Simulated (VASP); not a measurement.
# Sr8ZrTi7O24 (P1) in VASP: notebook

The runs below take Sr8ZrTi7O24 through single point, with PBEsol, r2SCAN.

Program: VASP 6.6.1. These are calculated values, not measurements. Logs are shortened: lines on timing, memory, paths and dates and some standing lists are left out, and cuts for length are marked.

**1. The cell of the first run**

The typed cell holds 40 atoms: a = 7.843 Å, b = 7.843 Å, c = 7.843 Å, α = 90.00°, β = 90.00°, γ = 90.00°.

**2. Single point, PBEsol**

INCAR reads:

```
PREC = Accurate
ENCUT = 700
EDIFF = 1E-6
ISMEAR = -1
SIGMA = 0.05
LREAL = Auto
LASPH = True
NELM = 120
ALGO = Normal
ISIF = 2
LWAVE = False
LCHARG = False
GGA = PS
NBANDS = 186
ISYM = -1
GGA_COMPAT = False
```

KPOINTS reads:

```
explicit points
1
Reciprocal
  0.25000000   0.25000000   0.25000000 1
```

POSCAR reads:

```
Sr8ZrTi7O24
1.0
    7.8434680874      0.0000000000      0.0000000000
    0.0000000000      7.8434680874      0.0000000000
    0.0000000000      0.0000000000      7.8434680874
Sr Ti Zr O
8 7 1 24
Direct
    0.9982060000      0.0020660000      0.0125770000
    0.0026400000      0.0027260000      0.5030030000
    0.9968680000      0.5078220000      0.0103940000
    0.0023320000      0.5122080000      0.4986430000
    0.5099570000      0.9966230000      0.0084460000
    0.5124390000      0.9983700000      0.5024500000
    0.5060300000      0.5059920000      0.0068280000
    0.5081400000      0.5101100000      0.4972110000
    0.2586320000      0.2576460000      0.2506130000
    0.2551360000      0.7590190000      0.2566590000
    0.2577420000      0.7501410000      0.7588930000
    0.7563340000      0.2552050000      0.2593310000
    0.7500350000      0.2586380000      0.7581130000
    0.7547840000      0.7547200000      0.2550770000
    0.7590010000      0.7562410000      0.7555370000
    0.2495840000      0.2494690000      0.7499120000
    0.2163760000      0.2725700000      0.0064720000
    0.2712940000      0.2130050000      0.4883540000
    0.2562030000      0.7193570000      0.9971040000
    0.2387140000      0.7731940000      0.4946040000
    0.7728320000      0.2409630000      0.9970130000
    0.7183420000      0.2549760000      0.4950150000
    0.7400010000      0.7545790000      0.9986700000
    0.7544630000      0.7389570000      0.4972240000
    0.9943290000      0.2392490000      0.2732350000
    0.9879210000      0.2721830000      0.7143090000
    0.9968510000      0.7541200000      0.2394830000
    0.9944540000      0.7175010000      0.7553920000
    0.4968370000      0.2557000000      0.2202990000
    0.5060610000      0.2152650000      0.7724880000
    0.4982530000      0.7403700000      0.2550140000
    0.4964670000      0.7734880000      0.7413520000
    0.2546820000      0.9945400000      0.2181760000
    0.2128960000      0.9878550000      0.7721860000
    0.2414720000      0.4965150000      0.2736360000
    0.2726240000      0.5060460000      0.7160310000
    0.7395140000      0.9967960000      0.2550010000
    0.7734180000      0.9941380000      0.7392750000
    0.7542630000      0.4982490000      0.2403490000
    0.7188450000      0.4966840000      0.7566230000
```

Potentials or basis: VASP PAW PBE potentials, release 64 (Sr_sv, Ti_sv, Zr_sv, O).

Started as:

```bash
cat potpaw_PBE.64/Sr_sv/POTCAR potpaw_PBE.64/Ti_sv/POTCAR potpaw_PBE.64/Zr_sv/POTCAR potpaw_PBE.64/O/POTCAR > POTCAR
mpirun -np 1 vasp_std > vasp.out
```

OUTCAR:

```text
PREC = Accurate
   ENCUT = 700
   EDIFF = 1E-6
   ISMEAR = -1
   LREAL = Auto
   LASPH = True
   NELM = 120
   ISIF = 2
   GGA = PS
   ISYM = -1

 ion  position               nearest neighbor table
   1  0.998  0.002  0.013-  34 2.53  21 2.58  33 2.58  27 2.64  17 2.73  25 2.76  38 2.78  37 2.78
                            23 2.81  19 3.00  28 3.01  26 3.16  14 3.32  12 3.36  15 3.36  10 3.37
   2  0.003  0.003  0.503-  38 2.58  20 2.58  25 2.59  18 2.68  34 2.68  26 2.69  37 2.84  24 2.84
                            27 2.84  22 2.98  33 2.98  28 2.99  16 3.35  12 3.36  10 3.36  15 3.36
   3  0.997  0.508  0.010-  17 2.52  28 2.59  39 2.62  19 2.63  27 2.64  21 2.73  23 2.80  35 2.82
                            25 2.95  40 2.95  26 2.97  36 3.16  14 3.32  15 3.36  12 3.36  13 3.39
   4  0.002  0.512  0.499-  26 2.53  35 2.58  28 2.58  24 2.63  36 2.72  20 2.76  25 2.78  27 2.78
                            39 2.81  22 3.01  40 3.01  18 3.16  14 3.32  10 3.36  12 3.36  15 3.37
   5  0.510  0.997  0.008-  30 2.52  33 2.59  23 2.62  29 2.63  37 2.64  32 2.73  31 2.79  21 2.82
                            19 2.95  38 2.95  34 2.98  17 3.16  14 3.32  10 3.36  15 3.36  11 3.39
   6  0.512  0.998  0.502-  18 2.53  32 2.58  22 2.58  37 2.63  30 2.72  38 2.76  20 2.78  24 2.78
                            31 2.81  29 3.00  33 3.01  34 3.16  14 3.32  15 3.36  10 3.36  12 3.37
   7  0.506  0.506  0.007-  40 2.58  19 2.58  29 2.58  39 2.67  31 2.68  23 2.68  17 2.92  36 2.92
                            30 2.93  35 2.95  21 2.95  32 2.96   9 3.35  13 3.35  11 3.35  14 3.38
   8  0.508  0.510  0.497-  36 2.52  22 2.59  31 2.62  40 2.62  24 2.64  35 2.73  39 2.79  32 2.82
                            29 2.95  20 2.95  18 2.98  30 3.16  14 3.32  12 3.36  10 3.36   9 3.39
   9  0.259  0.258  0.251-  29 1.88  35 1.89  18 1.90  17 1.95  33 2.08  25 2.09   7 3.35   8 3.39
[... 37 lines left out ...]
  39  0.754  0.498  0.240-  12 1.91  14 2.01   3 2.62   7 2.67   8 2.79   4 2.81
  40  0.719  0.497  0.757-  13 1.88  15 2.06   7 2.58   8 2.62   3 2.95   4 3.01

IMPORTANT INFORMATION: All symmetrisations will be switched off!
NOSYMM: (Re-)initialisation of all symmetry stuff for point group C_1.

----------------------------------------------------------------------------------------

                                     Primitive cell

  volume of cell :     482.5301

  direct lattice vectors                    reciprocal lattice vectors
     7.843468087  0.000000000  0.000000000     0.127494622  0.000000000  0.000000000
     0.000000000  7.843468087  0.000000000     0.000000000  0.127494622  0.000000000
     0.000000000  0.000000000  7.843468087     0.000000000  0.000000000  0.127494622

  length of vectors
     7.843468087  7.843468087  7.843468087     0.127494622  0.127494622  0.127494622

  position of ions in fractional coordinates (direct lattice)
     0.998206000  0.002066000  0.012577000
     0.002640000  0.002726000  0.503003000
     0.996868000  0.507822000  0.010394000
[... 124 lines left out ...]
   EFERMI =   0.00;   METHOD = LEGACY
   ISMEAR =    -1;   SIGMA  =   0.05  broadening in eV -4-tet -1-fermi 0-gaus
   EFERMI_NEDOS =   21; number of points for ismear=-14 and -15
   IALGO  =     38    algorithm
   IMIX   =      4    mixing-type and parameters
     AMIX     =   0.40;   BMIX     =  1.00
     AMIX_MAG =   1.60;   BMIX_MAG =  1.00
  volume/ion in A,a.u.               =      12.06        81.41
  Fermi-wavevector in a.u.,A,eV,Ry     =   1.427633  2.697836 27.730538  2.038137
  Thomas-Fermi vector in A             =   2.547782
   LORBIT       =      0    0 simple, 1 ext, 2 COOP (PROOUT), +10 PAW based schemes
   GGA     = PS    functional components
   LHFCALC =     F    Hartree Fock is set to
   AEXX    =    0.0000 exact exchange contribution
   IVDW    =     0    specifies the selected vdW correction
   LEPSILON=     F    determine dielectric tensor
   LRPA    =     F    only Hartree local field effects (RPA)
 non-spin polarized calculation
  energy-cutoff  :      700.00
  volume of cell :      482.53
 maximum number of plane-waves:     20300
 NGX is ok and might be reduce to    70
   NGX = 33   NGY = 33   NGZ = 33

 number of electron     320.0000016 magnetization

 Free energy of the ion-electron system (eV)
  ---------------------------------------------------
  ext. energy  EPLUGINS =         0.00000000
  ---------------------------------------------------
  free energy    TOTEN  =      -337.52306900 eV

  energy without entropy =     -337.52306900  energy(sigma->0) =     -337.52306900

 E-fermi :   4.9557     XC(G=0): -11.4960

 val. band max:        3.6333035757   @ k =   0.2500   0.2500   0.2500
 cond. band min:       6.6161178336   @ k =   0.2500   0.2500   0.2500
 fundamental gap:      2.9828142579
 Fermi energy:         4.9556812165

 k-point     1 :       0.2500    0.2500    0.2500
  band No.  band energies     occupation
      1     -52.2244      2.00000
      2     -52.0992      2.00000
      3     -52.0984      2.00000
      4     -52.0974      2.00000
      5     -52.0303      2.00000
      6     -52.0302      2.00000
[... 164 lines left out ...]
    171       7.5992      0.00000
    172       7.6428      0.00000
 [bands above 172 left out]

------------------------ aborting loop because EDIFF is reached ----------------------------------------

  FORCE on cell =-STRESS in cart. coord.  units (eV):
  Direction    XX          YY          ZZ          XY          YZ          ZX
  --------------------------------------------------------------------------------------
  -------------------------------------------------------------------------------------
  Total        1.5755452      1.4606669      1.5601642     -1.8243213     -1.8212742     -1.8389522
  in kB        5.2313893      4.8499513      5.1803187     -6.0574174     -6.0472999     -6.1059974
  external PRESSURE =       5.0872198 kB  Pullay stress =       0.0000000 kB

 VOLUME and BASIS-vectors are now :
 -----------------------------------------------------------------------------
  energy-cutoff  :      700.00
  volume of cell :      482.53
      direct lattice vectors                 reciprocal lattice vectors
     7.843468087  0.000000000  0.000000000     0.127494622  0.000000000  0.000000000
     0.000000000  7.843468087  0.000000000     0.000000000  0.127494622  0.000000000
     0.000000000  0.000000000  7.843468087     0.000000000  0.000000000  0.127494622

 POSITION                                       TOTAL-FORCE (eV/Angst)
 -----------------------------------------------------------------------------------
      7.82940      0.01620      0.09865        -0.009196     -0.001180     -0.005774
      0.02071      0.02138      3.94529        -0.010827     -0.007900     -0.011100
      7.81890      3.98309      0.08153        -0.006020     -0.010374     -0.011127
      0.01829      4.01749      3.91109        -0.005455     -0.005843     -0.006925
      3.99983      7.81698      0.06625        -0.010101     -0.002138     -0.010148
      4.01930      7.83068      3.94095        -0.010307     -0.006391     -0.002851
[... 32 lines left out ...]
      5.91604      3.90800      1.88517         0.000473      0.008757      0.003935
      5.63824      3.89573      5.93455         0.011360      0.024627     -0.000418
 -----------------------------------------------------------------------------------
    total drift:                               -0.000951      0.001740     -0.000700

  FREE ENERGIE OF THE ION-ELECTRON SYSTEM (eV)
  ---------------------------------------------------
  free  energy   TOTEN  =      -337.5230690023 eV

  energy  without entropy=     -337.5230690023  energy(sigma->0) =     -337.52306900
```

stdout:

```text
POSCAR found type information on POSCAR SrTiZrO
 POSCAR found :  4 types and      40 ions
 scaLAPACK will be used
 -----------------------------------------------------------------------------
|                                                                             |
|                                                                             |
|     You enforced a specific xc type in the INCAR file but a different       |
|     I HOPE YOU KNOW WHAT YOU ARE DOING!                                     |
|                                                                             |
 -----------------------------------------------------------------------------

 LDA part: xc-table for (Slater+PW92), standard interpolation
 POSCAR, INCAR and KPOINTS ok, starting setup
 FFT: planning ... GRIDC
 FFT: planning ... GRID_SOFT
 FFT: planning ... GRID
 WAVECAR not read
 entering main loop
```

It took 4.1 min on 1 thread of Intel Xeon 6975P-C (Granite Rapids), shared host; peak memory 0.74 GiB.

Results:

| Item | Value |
| --- | --- |
| Free energy | -337.5231 eV |
| Pressure | 0.5 GPa |
| Largest force | 0.044 eV/Å |
| Band gap on the k mesh | 2.98 eV |

Forces on the atoms (eV/Å):
```
Sr  -0.009 -0.001 -0.006
Sr  -0.011 -0.008 -0.011
Sr  -0.006 -0.010 -0.011
Sr  -0.005 -0.006 -0.007
Sr  -0.010 -0.002 -0.010
Sr  -0.010 -0.006 -0.003
Sr  -0.013 -0.010 -0.016
Sr  -0.009 -0.010 -0.009
Ti  -0.019 -0.015 -0.014
Ti  -0.010 -0.034 -0.026
Ti  -0.014 -0.013 -0.014
Ti  -0.025 -0.014 -0.028
Ti  -0.009 -0.016 -0.015
Ti  -0.016 -0.017 -0.013
Ti  -0.030 -0.025 -0.011
Zr   0.001  0.006  0.008
O    0.008 -0.007  0.001
O   -0.005  0.005  0.018
O   -0.004  0.007  0.025
O    0.008 -0.003  0.031
O   -0.003  0.000  0.023
O    0.009  0.000  0.032
O    0.002  0.000  0.011
O    0.004  0.008  0.021
O    0.031  0.003 -0.004
O    0.019 -0.009  0.002
O    0.019  0.002  0.005
O    0.032  0.010  0.001
O    0.024  0.001  0.005
O    0.001  0.012 -0.007
O    0.011  0.003 -0.001
O    0.025 -0.005  0.003
O    0.000  0.030  0.011
O    0.004  0.021 -0.007
O    0.001  0.024 -0.002
O   -0.005 -0.005  0.012
O    0.006  0.020 -0.001
O   -0.004  0.034  0.005
O    0.000  0.009  0.004
O    0.011  0.025  0.000
```

Stress tensor (GPa, compression positive):
```
 0.52 -0.61 -0.61
-0.61  0.48 -0.60
-0.61 -0.60  0.52
```

Caveat: the PAW data sets were made with another functional, which shifts forces and pressure a little; a shifted mesh leaves out Γ, where band edges can lie. A k mesh can miss the band edges.

[end of part 1 of 2]
